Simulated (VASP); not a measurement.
Elastic constants (GPa) of a crystal from VASP with PBEsol GGA, VASP's PBE PAW potentials (set 64):

```tsv
	xx	yy	zz	yz	xz	xy
xx	395.4	41.5	79.3	0.0	0.0	0.0
yy	41.5	395.4	79.3	0.0	0.0	0.0
zz	79.3	79.3	361.7	0.0	0.0	0.0
yz	0.0	0.0	0.0	173.0	0.0	0.0
xz	0.0	0.0	0.0	0.0	173.0	0.0
xy	0.0	0.0	0.0	0.0	0.0	177.0
```

Finite-difference elastic constants of metals are sensitive to mesh and smearing; shear constants can be off by tens of GPa.

Task: Work out the Voigt, Reuss and Hill moduli, Young's modulus and Poisson's ratio.

Result: All eigenvalues are positive (smallest 173.0 GPa), so the crystal is stable. K_V = (C11+C22+C33+2(C12+C13+C23))/9 = (1152.5 + 2×200.1)/9 = 172.5 GPa; G_V = (1152.5 − 200.1 + 3×523.0)/15 = 168.1 GPa. From the compliances, K_R = 172.5 GPa and G_R = 166.8 GPa. Hill: K = 172.5 GPa, G = 167.4 GPa, E = 9KG/(3K+G) = 379.5 GPa, ν = (3K−2G)/(2(3K+G)) = 0.133. K/G = 1.03, below Pugh's 1.75; universal anisotropy A^U = 0.04.

Task: With a density of 5.18 g/cm³, what are the mean sound speeds?

Result: v_l = √((K+4G/3)/ρ) = 8.74 km/s and v_t = √(G/ρ) = 5.69 km/s. The crystal is YB2 (space group P6/mmm), hexagonal.

The structure comes from a computed database's YB2 entry (P6/mmm); how it stands against other phases isn't given here. It was relaxed first. The electron count is odd and the run is not spin-polarised, which forces a metal.
